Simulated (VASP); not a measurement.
Level of theory: PBE GGA, VASP's PBE PAW potentials (set 64) (plane waves; VASP).

VASP input:

**INCAR**
```
! general
SYSTEM  = MoSi2
PREC    = Accurate
ENCUT   = 400   ! plane-wave cut-off (eV)
LREAL   = .FALSE.   ! projection in real space or not
LASPH   = .TRUE.   ! aspherical one-centre terms

! electronic loop
EDIFF   = 1E-6   ! SCF stop (eV)
NELM    = 100   ! most electronic steps
ALGO    = Normal   ! blocked Davidson
IMIX    = 4
AMIX    = 0.1
BMIX    = 1.0
LMAXMIX = 4

! smearing
ISMEAR  = 1
SIGMA   = 0.1   ! width (eV)

! functional
GGA     = PE   ! PBE

! ions
ISIF    = 2   ! forces and stress, cell fixed

! output
LWAVE   = .FALSE.
LCHARG  = .FALSE.
```

**KPOINTS**
```
Automatic mesh
0
G
  12 12 12
0 0 0
```

File POSCAR:
```
MoSi2
1
   -1.6420560000     1.6341610000     3.9842860000
    1.6420560000    -1.6341610000     3.9842860000
    1.6420560000     1.6341610000    -3.9842860000
Si Mo
2 1
Direct
  0.6650000000   0.6650000000   0.0000000000
  0.3350000000   0.3350000000   0.0000000000
 -0.0000000000   0.0089420000   0.0089420000
```

POTCAR, in this order: Si Mo_sv (PBE.64 set). Program: vasp_std.

### Question
What will the output report for the number of irreducible k-points (NKPTS), number of bands (NBANDS), largest plane-wave count, number of space-group operations, FFT grid (NGX, NGY, NGZ)?

### Answer

```json
{
  "number of irreducible k-points (NKPTS)": "280",
  "number of bands (NBANDS)": "15",
  "largest_plane_wave_count": "799",
  "number_of_space_group_operations": "4",
  "FFT grid (NGX, NGY, NGZ)": "30 × 30 × 30"
}
```

The compound is MoSi2 in a distorted form of the MoSi2 type structure: the cell is slightly strained and the Mo atom is moved off its ideal site, which lowers the space group from I4/mmm to Imm2 and leaves fewer symmetry operations and more irreducible k-points than in the ideal crystal. The cell was not relaxed at this level. The run is one of a series of settings (AMIX = 0.1, BMIX = 1.0, IMIX = 4 against the base run), some of them coarse on purpose.
